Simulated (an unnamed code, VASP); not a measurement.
# CdH2: VASP beside the unnamed code, part 2 of 2

Aim: how closely do two programs agree when they are given the same cell, functional and k mesh? The cell is generated by rule, not measured, and may not be a known phase. The cell is taken from a series of VASP runs on this material, whose earlier steps may have relaxed, scaled or displaced it; both programs get it as it stands. Other levels of theory on this material are compared in a session of their own.

VASP 6.6.1 and the unnamed code.

So far. Step 2 (VASP: band structure, PBE, spin-orbit coupling): The run ends at a pressure of -3.35 GPa, with forces up to 0.0027 eV/Å.

The structure was built from a prototype and need not be the compound's stable phase.

**3. The unnamed code: band structure, PBE, spin-orbit coupling**

Level of this step: the unnamed code beside VASP: Kohn-Sham DFT, plane waves, PBE, spin-orbit coupling (unnamed code).

The unnamed code runs on its fully relativistic PAW (standard-fr) files.

The same cell, functional, mesh and smearing now go to the unnamed code, which takes its cutoff from its data sets.

File input.yaml:

```yaml
crystal:
  lattice:
    - [3.323400575, 0.0, 0.0]
    - [-1.661700287, 2.878149325, 0.0]
    - [0.0, 0.0, 5.61355]
  atoms:
    - { symbol: Cd, position: [0.0, 0.0, 0.0] }
    - { symbol: H, position: [0.333333333, 0.666666667, 0.1689367842] }
    - { symbol: H, position: [0.666666667, 0.333333333, 0.8310632158] }
hamiltonian:
  xc: pbe
  pseudopotentials: { kind: paw_fr }
magnetization:
  noncollinear: true
  spin_orbit: true
kpoints:
  mp_grid: { grid: [10, 10, 6] }
  band_path:
    path:
      - [0.0, 0.0, 0.0]
      - [0.13333, 0.0, 0.0]
      - [0.3, 0.0, 0.0]
      - [0.46667, 0.0, 0.0]
      - [0.46667, 0.06667, 0.0]
      - [0.41111, 0.17778, 0.0]
      - [0.35556, 0.28889, 0.0]
      - [0.33333, 0.33333, 0.0]
      - [0.28889, 0.28889, 0.0]
      - [0.22222, 0.22222, 0.0]
      - [0.17778, 0.17778, 0.0]
      - [0.06667, 0.06667, 0.0]
      - [0.0, 0.0, 0.03333]
      - [0.0, 0.0, 0.2]
      - [0.0, 0.0, 0.36667]
      - [0.0, 0.0, 0.5]
      - [0.16667, 0.0, 0.5]
      - [0.3, 0.0, 0.5]
      - [0.46667, 0.0, 0.5]
      - [0.46667, 0.06667, 0.5]
      - [0.41111, 0.17778, 0.5]
      - [0.35556, 0.28889, 0.5]
      - [0.28889, 0.28889, 0.5]
      - [0.17778, 0.17778, 0.5]
      - [0.06667, 0.06667, 0.5]
      - [0.5, 0.0, 0.46667]
      - [0.5, 0.0, 0.3]
      - [0.5, 0.0, 0.13333]
      - [0.33333, 0.33333, 0.0]
      - [0.33333, 0.33333, 0.16667]
      - [0.33333, 0.33333, 0.33333]
      - [0.33333, 0.33333, 0.5]
    npoints: 1
scf:
  occupations: { method: gaussian, width: 0.02 }
  n_extra_bands: 14
output:
  forces: true
  stress: true
  eigenvalues: true
  write_density: true
  write_potential: true
  elf: true
  volumetric_format: npy
```

Command:

```console
$ dft run input.yaml --threads 2 --pin off --max-ram 4608MiB --backend cpu --events-out ev --progress --plain --runs-dir out
```

Numbers of over 12 decimals in the logs are rounded to 6 here.

What it wrote:

```text
scf.n_extra_bands = 14 over 22 filled bands (N_el = 22.0): the run solves 36 bands
Engine: dft, x86_64-unknown-linux-gnu
Pseudopotentials: kind: paw_fr
Pseudopotential: Cd, paw_fr, valence charge 20, recommended cutoff 420 eV (normal), Cd.paw#standard-fr
Pseudopotential: H, paw_fr, valence charge 1, recommended cutoff 420 eV (normal), H.paw#standard-fr
Functional definition: PBE
  parameter kappa = 0.804
  parameter beta = 0.066725
  exchange = pbe_x(kappa = kappa, mu = beta*pi^2/3)
  correlation = pbe_c(beta = beta)
non-collinear run that drives no moment, with spin-orbit: no starting moment large enough to seed its density (crystal.atoms[].spin), no starting occupations that ask for one, no magnetisation constraint and no magnetic field, so the semilocal B_xc is pinned to zero
Crystal: 3 atoms, lattice volume = 53.695 Å³
Basis set: ecut = 420 eV, 1051 PW (Γ), exchange–correlation on 48×48×80 points (8 copies of the dense FFT grid, shifted against one another)
Bands: 36, of which v1, the nominal top of the filled ones, is band 22 counted from 1 (21 counted from 0)
Symmetry: 12 space group operations + 12 with time reversal
Magnetic group: BNS 164.86 (UNI 1316), of the structure as read, at distance tolerance 3.8e-5 Å
k-points: 72 of 600
Projection manifold: j_resolved (fully-relativistic pseudo-atomic orbitals)
Non-local potential: Cd, projectors of the file, l = 0: 3, l = 1: 4, l = 2: 4, l = 3: 2
Non-local potential: H, projectors of the file, l = 0: 2, l = 1: 2
PAW form: soft (Blöchl's): semilocal exchange-correlation on the pseudo side does not see the compensation charge
PAW one-centre angular grid: Cd, 590 points (default); XC on 64 Gauss nodes
PAW one-centre angular grid: H, 110 points (default); XC on 64 Gauss nodes
Initial density: superposition of atomic densities (chi_scale 0.1, normalization cell, long waves kept (reshape's long-wave potential 0.01 eV rms))
Initial wavefunctions: pseudopotential atomic-orbital guess
Functional: x = pbe(κ = 0.804, μ = 0.219515), c = pbe(β = 0.066725)
SCF iter   1: F=—  HF=-8288.225179 eV  |F-HF|=—  |Δ(HF+E_count)|=         —  Δρ=5.42e-2  dr2=1.79e0  dr2_m=0.00e0 (ungated)  ethr=3.10e-3  |M|=0.00e0 ∫|m|=0.00e0 μB  |m|>n=0.0e0 m-floor=0.0e0 τ_xc=0.0e0  β_m=0.30  ⟨swp⟩=6.6  Hψ=6117  notcnv=0  defer=144
preconditioner: auto → none  [insulator: Δε(μ)=2.402 eV  Ē_g=14.329 eV  σ=0.020 eV  W_gap=1.00  n_scr=10 (ndim 8)  ℏωp=19.0 eV  f_vac=0.306  D(μ)=0.00/eV (n_scr^D=0)  ε∞_Penn≈2.8]
SCF iter   2: F=—  HF=-8287.730881 eV  |F-HF|=—  |Δ(HF+E_count)|=   4.94e-1  Δρ=2.55e-2  dr2=3.69e-1  dr2_m=0.00e0 (ungated)  ethr=3.10e-3  |M|=0.00e0 ∫|m|=0.00e0 μB  |m|>n=0.0e0 m-floor=0.0e0 τ_xc=0.0e0  β_m=0.41  ⟨swp⟩=2.8  Hψ=2220  notcnv=0  defer=628
SCF iter   3: F=—  HF=-8287.612277 eV  |F-HF|=—  |Δ(HF+E_count)|=   1.19e-1  Δρ=5.43e-3  dr2=1.27e-2  dr2_m=0.00e0 (ungated)  ethr=1.68e-3  |M|=0.00e0 ∫|m|=0.00e0 μB  |m|>n=0.0e0 m-floor=0.0e0 τ_xc=0.0e0  β_m=0.45  ⟨swp⟩=2.0  Hψ=1840  notcnv=0  defer=624
SCF iter   4: F=—  HF=-8287.611305 eV  |F-HF|=—  |Δ(HF+E_count)|=   9.72e-4  Δρ=1.97e-3  dr2=6.66e-4  dr2_m=0.00e0 (ungated)  ethr=5.76e-5  |M|=0.00e0 ∫|m|=0.00e0 μB  |m|>n=0.0e0 m-floor=0.0e0 τ_xc=0.0e0  β_m=0.70  ⟨swp⟩=2.1  Hψ=1352  notcnv=0  defer=624
SCF iter   5: F=—  HF=-8287.611831 eV  |F-HF|=—  |Δ(HF+E_count)|=   5.27e-4  Δρ=1.23e-4  dr2=5.72e-6  dr2_m=0.00e0 (ungated)  ethr=3.03e-6  |M|=0.00e0 ∫|m|=0.00e0 μB  |m|>n=0.0e0 m-floor=0.0e0 τ_xc=0.0e0  β_m=0.70  ⟨swp⟩=2.6  Hψ=1783  notcnv=0  defer=624
SCF iter   6: F=—  HF=-8287.611834 eV  |F-HF|=—  |Δ(HF+E_count)|=   2.87e-6  Δρ=1.66e-5  dr2=8.91e-8  dr2_m=0.00e0 (ungated)  ethr=4.55e-10  |M|=0.00e0 ∫|m|=0.00e0 μB  |m|>n=0.0e0 m-floor=0.0e0 τ_xc=0.0e0  β_m=0.76  ⟨swp⟩=13.9  Hψ=10426  notcnv=0
SCF iter   7: F=-8287.611834 eV  HF=-8287.611834 eV  |F-HF|=1.69e-9  |Δ(HF+E_count)|=   4.99e-8  Δρ=3.29e-6  dr2=5.64e-9  dr2_m=0.00e0 (ungated)  ethr=4.05e-10  |M|=0.00e0 ∫|m|=0.00e0 μB  |m|>n=0.0e0 m-floor=0.0e0 τ_xc=0.0e0  ⟨swp⟩=6.3  Hψ=6306  notcnv=0
SCF 1 converged in 7 iterations: F = -8287.611834 eV  dr2 = 5.64e-9
  greatest PAW one-centre occupation: 1.000 electrons in one spin orbital (limit 2), on the Cd atom at site 0 (counted from 0), in its partial waves of l = 0
NSCF: frozen V_eff on 32 k-points
SCF converged after 7 iterations
Magnetization: |M| = 0.0000 μB,  M = (+0.0000, +0.0000, +0.0000) μB
Absolute magnetization: 0.0000 μB (∫|m|)
  site 0: m = (+0.0000, +0.0000, +0.0000) μB, |m| = 0.0000 μB  (R = 0.88 Å)
  site 1: m = (+0.0000, +0.0000, +0.0000) μB, |m| = 0.0000 μB  (R = 0.88 Å)
  site 2: m = (+0.0000, +0.0000, +0.0000) μB, |m| = 0.0000 μB  (R = 0.88 Å)
Free energy (F): -8287.611834 eV
Harris-Foulkes:  -8287.611834 eV  (|F-HF|=1.69e-9)
Internal energy: -8287.611834 eV  (E = F + TS)
E sigma→0 (E₀):  -8287.611834 eV
Fermi energy:    3.377017 eV
--- Per-component energies (eV) ---
  E_band       = -604.553412
  E_kinetic    = 528.593318
  E_local      = -4975.052903  (includes V_loc(G=0)·N_el)
  E_nonlocal   = 34.655992
  E_hartree    = 2295.294716
  E_xc         = -192.984360
  E_vxc        = -242.534612  (∫ρ·V_xc dr)
  E_paw        = -4086.027659  (= ΣΔE_a)
  E_vpaw       = -540.796218  (= ΣTr[D̂ρ^β])
  E_aug_tail   = -0.002227  (compensation charges beyond the density's cutoff)
  E_ewald      = -1892.088712
  E_smearing   = -0.000000  (= −TS)
  E_closure    = 0.000000  (closes the sum)
  Σ components = -8287.611834   (vs F -8287.611834, Δ=0.00e0)
--- Forces (eV/Å), atoms counted from 1 ---
  atom   1  Cd     0.00000000     0.00000000     0.00000000
  atom   2  H     -0.00000000    -0.00000000    -0.02499500
  atom   3  H      0.00000000     0.00000000     0.02499500
  max |Σ_I F_I| component: 2.89e-19 eV/Å
--- Stress (GPa, compression-positive) ---
       -4.232141      -0.000000      -0.000000
        0.000000      -4.232141      -0.000000
       -0.000000      -0.000000      -0.161337
  P = ⅓ Tr σ = -2.8752 GPa (-28.752 kbar)
--- Band table (eV; the first three rows and the last of 72) ---
  k-point 0: bands = [... 18 lower, -3.5887, -3.5887, 0.7002, 0.7002, 7.5081, 7.5081, 11.2951, 11.2951, ... 10 higher]
  k-point 1: bands = [... 18 lower, -3.5650, -3.5650, 0.5871, 0.5871, 7.8063, 7.8063, 11.3000, 11.3000, ... 10 higher]
  k-point 2: bands = [... 18 lower, -3.5148, -3.5148, 0.3716, 0.3716, 8.4639, 8.4639, 11.2885, 11.2885, ... 10 higher]
  k-point 71: bands = [... 18 lower, 0.7498, 0.7498, 2.0191, 2.0191, 4.3482, 4.3482, 7.7285, 7.7285, ... 10 higher]
```

Run time: 9.3 s. Hardware: 2 threads of Intel Xeon Platinum 8488C (Sapphire Rapids), shared host; peak memory 0.57 GiB.

**4. Side by side**

Known differences besides the potentials themselves: spin-orbit coupling enters by fully relativistic files in the unnamed code and inside the spheres in VASP; the data sets hold 22 valence electrons in the unnamed code (fully relativistic PAW (standard-fr) files) and 14 in VASP; the cutoff is 420 eV in the unnamed code and 400 eV in VASP. Total energies have different zeros and are not compared.

Both answers:

```
                                        quantity  unnamed  VASP  difference
                                  pressure (GPa)   -2.88  -3.35       +0.48
pressure without the unnamed code's Pulay correction (GPa)   -2.97  -3.35       +0.38
                   gap over the path points (eV)   1.336  1.327      +0.009
```

Levels at points of the path, from each program's valence-band top (eV; 8 filled, then empty):

```csv
k (reciprocal lattice),unnamed code,VASP
0.000 0.000 0.000,-7.18 -7.18 -6.91 -6.91 -6.23 -6.23 -1.94 -1.94 4.87 4.87 8.65 8.65 9.95 9.95,-7.20 -7.20 -6.92 -6.92 -6.24 -6.24 -1.93 -1.93 4.86 4.86 8.79 8.79 9.95 9.95
0.133 0.000 0.000,-7.16 -7.16 -6.96 -6.96 -6.06 -6.06 -1.54 -1.54 5.15 5.15 7.82 7.82 8.63 8.63,-7.17 -7.17 -6.97 -6.97 -6.07 -6.07 -1.53 -1.53 5.15 5.15 7.87 7.87 8.67 8.67
0.300 0.000 0.000,-7.11 -7.11 -6.91 -6.91 -5.06 -5.06 -0.41 -0.41 4.27 4.27 6.26 6.26 7.00 7.00,-7.12 -7.12 -6.92 -6.92 -5.07 -5.07 -0.41 -0.41 4.27 4.27 6.27 6.27 7.02 7.02
0.467 0.000 0.000,-7.00 -7.00 -6.78 -6.78 -3.30 -3.30 -0.90 -0.90 3.37 3.37 4.95 4.95 8.37 8.37,-7.01 -7.01 -6.79 -6.79 -3.31 -3.31 -0.91 -0.91 3.36 3.36 4.97 4.97 8.40 8.40
0.467 0.067 0.000,-7.00 -7.00 -6.80 -6.80 -3.08 -3.08 -0.98 -0.98 3.31 3.31 4.92 4.92 7.88 7.88,-7.02 -7.02 -6.81 -6.81 -3.08 -3.08 -1.00 -1.00 3.30 3.30 4.93 4.93 7.91 7.91
0.411 0.178 0.000,-7.08 -7.08 -6.91 -6.91 -2.49 -2.49 -0.85 -0.85 2.51 2.51 5.40 5.40 6.79 6.79,-7.09 -7.09 -6.92 -6.92 -2.50 -2.50 -0.86 -0.86 2.51 2.51 5.41 5.41 6.80 6.80
0.356 0.289 0.000,-7.19 -7.19 -6.96 -6.96 -1.60 -1.60 -0.91 -0.91 1.47 1.47 6.27 6.27 6.61 6.61,-7.20 -7.20 -6.98 -6.98 -1.60 -1.60 -0.92 -0.92 1.46 1.46 6.28 6.28 6.61 6.61
0.333 0.333 0.000,-7.21 -7.21 -6.96 -6.96 -1.22 -1.22 -1.19 -1.19 1.34 1.34 6.56 6.56 6.76 6.76,-7.23 -7.23 -6.98 -6.98 -1.23 -1.23 -1.19 -1.19 1.33 1.33 6.57 6.57 6.77 6.77
0.289 0.289 0.000,-7.16 -7.16 -6.95 -6.95 -2.24 -2.24 -0.47 -0.47 1.75 1.75 5.66 5.66 7.10 7.10,-7.18 -7.18 -6.96 -6.96 -2.25 -2.25 -0.48 -0.48 1.74 1.74 5.66 5.66 7.12 7.12
0.222 0.222 0.000,-7.10 -7.10 -6.92 -6.92 -3.97 -3.97 0.00 0.00 3.29 3.29 5.16 5.16 7.21 7.21,-7.11 -7.11 -6.93 -6.93 -3.98 -3.98 0.00 0.00 3.29 3.29 5.15 5.15 7.21 7.21
```

At this near-relaxed geometry the largest component of a force difference is 22 meV/Å. Among the levels compared at these points, filled levels agree within 15 meV and empty ones within 132 meV. The unnamed code's pressure holds a Pulay correction of 0.10 GPa; VASP's holds none.

**5. Summary of results**

```
difference in gap over the path points (band structure, PBE, spin-orbit coupling) : 0.0089 eV
r.m.s. force difference (band structure, PBE, spin-orbit coupling)                : 11 meV/Å
```

**Reading.** The r.m.s. force difference is 11 meV/Å (band structure, PBE, spin-orbit coupling), within the 12 meV/Å picked in this series as the mark of a large difference. 9 further runs of this series are not shown here. Such differences can come from data sets, numerical settings and the points named under the comparisons, not from the functional's error against experiment.

[Lines on the potential files, build, host, timing and source positions are cut from VASP's logs without a mark.]

[Logs are printed without paths, hosts, clocks, repeated set-up lines and the standing remarks that a program may print on its own settings, such as how far it seeks lower states.]

[Hosts, paths, dates, database ids (printed as entryN), source tags and the programs' standing remarks are cut or masked in the printed files.]
